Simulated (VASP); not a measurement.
# IO3 (P1) in VASP: single point with PBE

Aim: the single point of IO3 with PBE.

All numbers are computed with VASP 6.6.1; they aren't measurements. Logs are shortened: lines on timing, memory, paths and dates and some standing lists are left out, and cuts for length are marked.

## 1. The cell of the first run

The typed cell holds 4 atoms: a = 4.174 Å, b = 4.049 Å, c = 4.087 Å, α = 90.52°, β = 93.05°, γ = 87.77°.

## 2. Single point, PBE

INCAR reads:

```
SYSTEM = IO3
PREC     = Accurate       ! precision mode
ENCUT    = 600            ! plane-wave cutoff, eV
EDIFF    = 1E-6           ! SCF threshold, eV
ISMEAR   = -1             ! smearing method
SIGMA    = 0.15           ! smearing width, eV
LREAL    = .FALSE.        ! projectors in reciprocal space
LASPH    = .TRUE.         ! aspherical terms in the spheres
NELM     = 120            ! most SCF steps
ALGO     = Normal         ! electronic algorithm
ISIF     = 2              ! what is computed and relaxed
LWAVE    = .FALSE.        ! write WAVECAR
LCHARG   = .FALSE.        ! write CHGCAR
GGA      = PE             ! functional
NBANDS   = 20             ! bands
GGA_COMPAT= .FALSE.
```

KPOINTS reads:

```
Automatic mesh
0
Gamma
  2 2 2
  0.5 0.5 0.5
```

POSCAR reads:

```
IO3
1.0
    4.1719170000      0.0797060000     -0.1097860000
    0.0797060000      4.0480240000     -0.0174620000
   -0.1097860000     -0.0174620000      4.0854650000
I O
1 3
Direct
    0.3079940000      0.4183750000      0.5647260000
    0.8065660000      0.4218550000      0.5656330000
    0.3081810000      0.9323420000      0.5615460000
    0.2929350000      0.4309520000      1.0496390000
```

Potentials or basis: VASP PAW PBE potentials, release 64 (I, O).

Started as:

```console
$ cat potpaw_PBE.64/I/POTCAR potpaw_PBE.64/O/POTCAR > POTCAR
$ mpirun -np 1 vasp_std > vasp.out
```

OUTCAR:

```text
SYSTEM = IO3
   PREC = Accurate
   ENCUT = 600
   EDIFF = 1E-6
   ISMEAR = -1
   LREAL = .FALSE.
   LASPH = .TRUE.
   NELM = 120
   ISIF = 2
   GGA = PE

 ion  position               nearest neighbor table
   1  0.308  0.418  0.565-   3 1.97   4 1.99   3 2.08   2 2.08   2 2.09   4 2.10
   2  0.807  0.422  0.566-   1 2.08   1 2.09
   3  0.308  0.932  0.562-   1 1.97   1 2.08
   4  0.293  0.431  0.050-   1 1.99   1 2.10

  LATTYP: Found a triclinic cell.
 ALAT       =     4.1741223589
 B/A-ratio  =     1.3658141885
 C/A-ratio  =     1.6892173306
 COS(alpha) =     0.0067908875
 COS(beta)  =     0.5834673286
 COS(gamma) =     0.7045514562

  Lattice vectors:

 A1 = (  -4.1719170000,  -0.0797060000,   0.1097860000)
 A2 = (  -4.0922110000,   3.9683180000,   0.0923240000)
 A3 = (  -4.1418370000,  -4.1102680000,  -3.9582170000)

Analysis of symmetry for initial positions (statically):
=====================================================================
 Subroutine PRICEL returns:
 Original cell was already a primitive cell.

 Routine SETGRP: Setting up the symmetry group for a
 triclinic supercell.

 Subroutine GETGRP returns: Found  1 space group operations
 (whereof  1 operations were pure point group operations)
 out of a pool of  2 trial point group operations.

The static configuration has the point symmetry C_1 .

Analysis of symmetry for dynamics (positions and initial velocities):
=====================================================================
 Subroutine PRICEL returns:
 Original cell was already a primitive cell.

 Routine SETGRP: Setting up the symmetry group for a
 triclinic supercell.

 Subroutine GETGRP returns: Found  1 space group operations
 (whereof  1 operations were pure point group operations)
 out of a pool of  2 trial point group operations.

The dynamic configuration has the point symmetry C_1 .

 Subroutine INISYM returns: Found  1 space group operations
 (whereof  1 operations are pure point group operations),
 and found     1 'primitive' translations

----------------------------------------------------------------------------------------

                                     Primitive cell

  volume of cell :      68.9197

  direct lattice vectors                    reciprocal lattice vectors
     4.171917000  0.079706000 -0.109786000     0.239956859 -0.004697046  0.006428126
     0.079706000  4.048024000 -0.017462000    -0.004697046  0.247130606  0.000930059
    -0.109786000 -0.017462000  4.085465000     0.006428126  0.000930059  0.244946893

  length of vectors
     4.174122359  4.048846289  4.086977141     0.240088895  0.247176988  0.245032990

  position of ions in fractional coordinates (direct lattice)
     0.307994000  0.418375000  0.564726000
     0.806566000  0.421855000  0.565633000
     0.308181000  0.932342000  0.561546000
     0.292935000  0.430952000  0.049639000

  ion indices of the primitive-cell ions
   primitive index   ion index
                 1           1
                 2           2
                 3           3
                 4           4

----------------------------------------------------------------------------------------

 KPOINTS: Automatic mesh

Automatic generation of k-mesh.
 Grid dimensions read from file:
 generate k-points for:    2    2    2

 Generating k-lattice:

  Cartesian coordinates                     Fractional coordinates (reciprocal lattice)
     0.119978430 -0.002348523  0.003214063     0.500000000  0.000000000 -0.000000000
    -0.002348523  0.123565303  0.000465030     0.000000000  0.500000000 -0.000000000
     0.003214063  0.000465030  0.122473447    -0.000000000 -0.000000000  0.500000000

  Length of vectors
     0.120044447  0.123588494  0.122516495

  Shift w.r.t. Gamma in fractional coordinates (k-lattice)
     0.500000000  0.500000000  0.500000000

 Subroutine IBZKPT returns following result:
 ===========================================

 Found      4 irreducible k-points:

 Following reciprocal coordinates:
            Coordinates               Weight
  0.250000  0.250000  0.250000      2.000000
 -0.250000  0.250000  0.250000      2.000000
  0.250000 -0.250000  0.250000      2.000000
 -0.250000 -0.250000  0.250000      2.000000
   k-points           NKPTS =      4   k-points in BZ     NKDIM =      4   number of bands    NBANDS=     20
   number of dos      NEDOS =    301   number of ions     NIONS =      4
   total plane-waves  NPLWV =  41472
   dimension x,y,z NGX =    36 NGY =   32 NGZ =   36
   dimension x,y,z NGXF=    72 NGYF=   64 NGZF=   72
   ions per type =               1   3
   NGX,Y,Z   is equivalent  to a cutoff of  14.34, 13.14, 14.64 a.u.
   NGXF,Y,Z  is equivalent  to a cutoff of  28.68, 26.28, 29.29 a.u.
 SYSTEM =  IO3
   PREC   = accura    normal or accurate (medium, high low for compatibility)
   ISTART =      0    job   : 0-new  1-cont  2-samecut
   ICHARG =      2    charge: 1-file 2-atom 10-const
   ISPIN  =      1    spin polarized calculation?
   LNONCOLLINEAR =      F non collinear calculations
   LSORBIT =      F    spin-orbit coupling
   LASPH  =      T    aspherical Exc in radial PAW
   ENCUT  =  600.0 eV  44.10 Ry    6.64 a.u.   8.34  8.09  8.16*2*pi/ulx,y,z
   NELM   =    120;   NELMIN=  2; NELMDL= -5     # of ELM steps
   EDIFF  = 0.1E-05   stopping-criterion for ELM
   LREAL  =      F    real-space projection
   EDIFFG = 0.1E-04   stopping-criterion for IOM
   NSW    =      0    number of steps for IOM
   IBRION =     -1    ionic relax: 0-MD 1-quasi-New 2-CG
   NFREE  =      0    steps in history (QN), initial steepest desc. (CG)
   ISIF   =      2    stress and relaxation
   ISYM   =      2    0-nonsym 1-usesym 2-fastsym
   POTIM  = 0.5000    time-step for ionic-motion
   TEBEG  =    0.0;   TEEND  =   0.0 temperature during run
   PSTRESS=    0.0 pullay stress
   NELECT =      25.0000    total number of electrons
   NUPDOWN=      -1.0000    fix difference up-down
   EMIN   =  10.00;   EMAX   =-10.00  energy-range for DOS
   EFERMI =   0.00;   METHOD = LEGACY
   ISMEAR =    -1;   SIGMA  =   0.15  broadening in eV -4-tet -1-fermi 0-gaus
   EFERMI_NEDOS =   21; number of points for ismear=-14 and -15
   IALGO  =     38    algorithm
   IMIX   =      4    mixing-type and parameters
     AMIX     =   0.40;   BMIX     =  1.00
     AMIX_MAG =   1.60;   BMIX_MAG =  1.00
  volume/ion in A,a.u.               =      17.23       116.27
  Fermi-wavevector in a.u.,A,eV,Ry     =   1.167545  2.206341 18.546942  1.363162
  Thomas-Fermi vector in A             =   2.304044
   LORBIT       =      0    0 simple, 1 ext, 2 COOP (PROOUT), +10 PAW based schemes
   GGA     = PE    functional components
   LHFCALC =     F    Hartree Fock is set to
   AEXX    =    0.0000 exact exchange contribution
   IVDW    =     0    specifies the selected vdW correction
   LEPSILON=     F    determine dielectric tensor
   LRPA    =     F    only Hartree local field effects (RPA)
 non-spin polarized calculation
  energy-cutoff  :      600.00
  volume of cell :       68.92
 maximum number of plane-waves:      2303
 NGX is ok and might be reduce to    36
   NGX = 17   NGY = 17   NGZ = 17

 number of electron      25.0000002 magnetization

 Free energy of the ion-electron system (eV)
  ---------------------------------------------------
  ext. energy  EPLUGINS =         0.00000000
  ---------------------------------------------------
  free energy    TOTEN  =       -16.58094494 eV

  energy without entropy =      -16.20954220  energy(sigma->0) =      -16.39524357

 E-fermi :   0.7333     XC(G=0):  -8.5864

 val. band max:        0.6681389880   @ k =  -0.2500  -0.2500   0.2500
 cond. band min:       6.0665463724   @ k =  -0.2500  -0.2500   0.2500
 fundamental gap:      5.3984073843
 Fermi energy:         0.7333166945

 k-point     1 :       0.2500    0.2500    0.2500
  band No.  band energies     occupation
      1     -17.9659      2.00000
      2     -15.9579      2.00000
      3     -15.7557      2.00000
      4     -11.1516      2.00000
      5      -4.7368      2.00000
      6      -4.5074      2.00000
[... 12 lines left out ...]
     19      13.5342      0.00000
     20      13.7592      0.00000

 k-point     2 :      -0.2500    0.2500    0.2500
  band No.  band energies     occupation
      1     -17.9705      2.00000
      2     -15.9750      2.00000
      3     -15.7255      2.00000
      4     -11.1665      2.00000
      5      -4.7186      2.00000
      6      -4.5251      2.00000
[... 12 lines left out ...]
     19      13.5165      0.00000
     20      13.7725      0.00000

 k-point     3 :       0.2500   -0.2500    0.2500
  band No.  band energies     occupation
      1     -17.9525      2.00000
      2     -15.9368      2.00000
      3     -15.8100      2.00000
      4     -11.1168      2.00000
      5      -4.6808      2.00000
      6      -4.5783      2.00000
[... 12 lines left out ...]
     19      13.6522      0.00000
     20      13.7471      0.00000

 k-point     4 :      -0.2500   -0.2500    0.2500
  band No.  band energies     occupation
      1     -17.9970      2.00000
      2     -15.9368      2.00000
      3     -15.7023      2.00000
      4     -11.2285      2.00000
      5      -4.7072      2.00000
      6      -4.5021      2.00000
[... 12 lines left out ...]
     19      13.4134      0.00000
     20      13.6565      0.00000

------------------------ aborting loop because EDIFF is reached ----------------------------------------

  FORCE on cell =-STRESS in cart. coord.  units (eV):
  Direction    XX          YY          ZZ          XY          YZ          ZX
  --------------------------------------------------------------------------------------
  -------------------------------------------------------------------------------------
  Total       -0.9604585      2.2260376      1.2882717     -0.0001552      0.0232903      0.0779976
  in kB      -22.3277929     51.7487276     29.9484698     -0.0036084      0.5414304      1.8132124
  external PRESSURE =      19.7898015 kB  Pullay stress =       0.0000000 kB

 VOLUME and BASIS-vectors are now :
 -----------------------------------------------------------------------------
  energy-cutoff  :      600.00
  volume of cell :       68.92
      direct lattice vectors                 reciprocal lattice vectors
     4.171917000  0.079706000 -0.109786000     0.239956859 -0.004697046  0.006428126
     0.079706000  4.048024000 -0.017462000    -0.004697046  0.247130606  0.000930059
    -0.109786000 -0.017462000  4.085465000     0.006428126  0.000930059  0.244946893

 POSITION                                       TOTAL-FORCE (eV/Angst)
 -----------------------------------------------------------------------------------
      1.25627      1.70828      2.26605        -0.133137      0.139187      0.030112
      3.33645      1.76209      2.21496        -0.160902     -0.062765     -0.050214
      1.29837      3.78890      2.24406         0.129375     -0.025831     -0.031026
      1.25100      1.76699      0.16311         0.164664     -0.050591      0.051128
 -----------------------------------------------------------------------------------
    total drift:                               -0.000152      0.000541     -0.000144

  FREE ENERGIE OF THE ION-ELECTRON SYSTEM (eV)
  ---------------------------------------------------
  free  energy   TOTEN  =       -16.5809449433 eV

  energy  without entropy=      -16.2095421973  energy(sigma->0) =      -16.39524357
```

It took 11 s on 1 thread of Intel Xeon Platinum 8488C (Sapphire Rapids), shared host; peak memory 0.19 GiB.

Results:

```yaml
Free_energy: -16.5809 eV
Pressure: 2.0 GPa
Largest_force: 0.195 eV/Å
```

Forces on the atoms (eV/Å):
```
I   -0.133  0.139  0.030
O   -0.161 -0.063 -0.050
O    0.129 -0.026 -0.031
O    0.165 -0.051  0.051
```

Caveat: the k points lie up to 0.78 Å⁻¹ apart; spin-orbit coupling is left out, which moves the levels of the heavy elements; an odd number of electrons without spin polarisation forces a metal; a magnetic or distorted state may lie lower.
